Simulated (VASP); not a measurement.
Output of a VASP run:

OSZICAR:
```
       N       E                     dE             d eps       ncg     rms          rms(c)
DAV:   1     0.370907837594E+03    0.37091E+03   -0.22425E+04  7536   0.112E+03
DAV:   2    -0.187770499880E+02   -0.38968E+03   -0.38498E+03  8499   0.370E+02
DAV:   3    -0.547271058989E+02   -0.35950E+02   -0.35555E+02 12300   0.775E+01
DAV:   4    -0.568569680095E+02   -0.21299E+01   -0.21232E+01 10703   0.193E+01
DAV:   5    -0.569249702404E+02   -0.68002E-01   -0.67972E-01 11011   0.321E+00    0.276E+01
DAV:   6    -0.541942754977E+02    0.27307E+01   -0.91016E+00  8272   0.134E+01    0.109E+01
DAV:   7    -0.539861798498E+02    0.20810E+00   -0.18887E+00 11662   0.589E+00    0.283E+00
DAV:   8    -0.539650155201E+02    0.21164E-01   -0.20572E-01  9172   0.189E+00    0.106E+00
DAV:   9    -0.539633240956E+02    0.16914E-02   -0.23778E-02  9708   0.755E-01    0.313E-01
DAV:  10    -0.539631179747E+02    0.20612E-03   -0.31319E-03  9839   0.362E-01    0.103E-01
DAV:  11    -0.539631362077E+02   -0.18233E-04   -0.59952E-04  9973   0.156E-01    0.475E-02
DAV:  12    -0.539631263487E+02    0.98590E-05   -0.68356E-05  9570   0.503E-02    0.186E-02
DAV:  13    -0.539631255869E+02    0.76180E-06   -0.86932E-06  8717   0.195E-02
   1 F= -.53963126E+02 E0= -.53950031E+02  d E =-.261885E-01
```

File OUTCAR:
```
------------------------ aborting loop because EDIFF is reached ----------------------------------------
  FORCE on cell =-STRESS in cart. coord.  units (eV):
  Direction    XX          YY          ZZ          XY          YZ          ZX
  --------------------------------------------------------------------------------------
  Total       -1.4401027      0.3967627     -0.4095095     -0.0350730      0.1393166      0.0307647
  in kB      -20.6658300      5.6936432     -5.8765625     -0.5033068      1.9992282      0.4414814
  external PRESSURE =      -6.9495831 kB  Pullay stress =       0.0000000 kB
  volume of cell :      111.65
      direct lattice vectors                 reciprocal lattice vectors
    -3.263710000  3.263710000  2.620403000     0.000000000  0.153199886  0.190810345
     3.263710000 -3.263710000  2.620403000     0.153199886  0.000000000  0.190810345
     3.263710000  3.263710000 -2.620403000     0.153199886  0.153199886  0.000000000
 POSITION                                       TOTAL-FORCE (eV/Angst)
 -----------------------------------------------------------------------------------
      4.31118      1.05140      0.00405        -0.219051     -0.321472     -0.178608
     -1.01097      2.15375      2.59940        -0.218459      1.032496      0.313794
      2.24576      1.11683      2.60823        -0.425726     -1.277337     -0.016821
      1.02713      2.25680      0.00424        -0.264807     -0.146975      0.104198
      3.28198      3.24347      1.32941         0.108882      0.379617     -0.157594
      3.19975      3.23259     -1.30450         1.019162      0.333672     -0.064969
 -----------------------------------------------------------------------------------
    total drift:                                0.000044      0.000267     -0.000064
  FREE ENERGIE OF THE ION-ELECTRON SYSTEM (eV)
  ---------------------------------------------------
  free  energy   TOTEN  =       -53.9631255869 eV

  energy  without entropy=      -53.9369371149  energy(sigma->0) =      -53.95003135
```
(Selected blocks of OUTCAR.)

**POSCAR**
```
Zr2Si
1
   -3.2637100000     3.2637100000     2.6204030000
    3.2637100000    -3.2637100000     2.6204030000
    3.2637100000     3.2637100000    -2.6204030000
Zr Si
4 2
Direct
  0.1618460000   0.6612450000   0.8215470000
  0.8259470000   0.3411110000   0.1750740000
  0.6687740000   0.8417270000   0.5151480000
  0.3465500000   0.1581650000   0.5030980000
  0.7505640000   0.7564640000  -0.0003010000
  0.2463190000   0.2412880000  -0.0145670000
```

**Question.** Reconstruct the remaining input files.

**Answer.** This is not unique; one that fits is the input of the run itself, LDA (Ceperley-Alder, Perdew-Zunger), plane waves, VASP's LDA PAW potentials (set 64).

**KPOINTS**
```
kpoints
0
G
 6 6 6
```

### INCAR
```
! general
SYSTEM  = Zr2Si
PREC    = Accurate
ENCUT   = 300   ! plane-wave cut-off (eV)
LREAL   = .FALSE.   ! projection in real space or not
LASPH   = .TRUE.   ! aspherical one-centre terms

! electronic loop
EDIFF   = 1E-6
NELM    = 100   ! most electronic steps
ALGO    = Normal   ! blocked Davidson
LMAXMIX = 4

! smearing
ISMEAR  = 0   ! Gaussian
SIGMA   = 0.136   ! width (eV)

! ions
ISIF    = 2   ! forces and stress, cell fixed

! output
LWAVE   = .FALSE.
LCHARG  = .FALSE.
```

POTCAR, in this order: Zr_sv Si (LDA.64 set). Program: vasp_std.

At this cut-off the stress carries a Pulay error, which pulls relaxed volumes low.

The structure comes from a computed database's Zr2Si entry (I4/mcm); how it stands against other phases isn't given here. The cell was not relaxed at this level, atoms are displaced from their ideal sites.
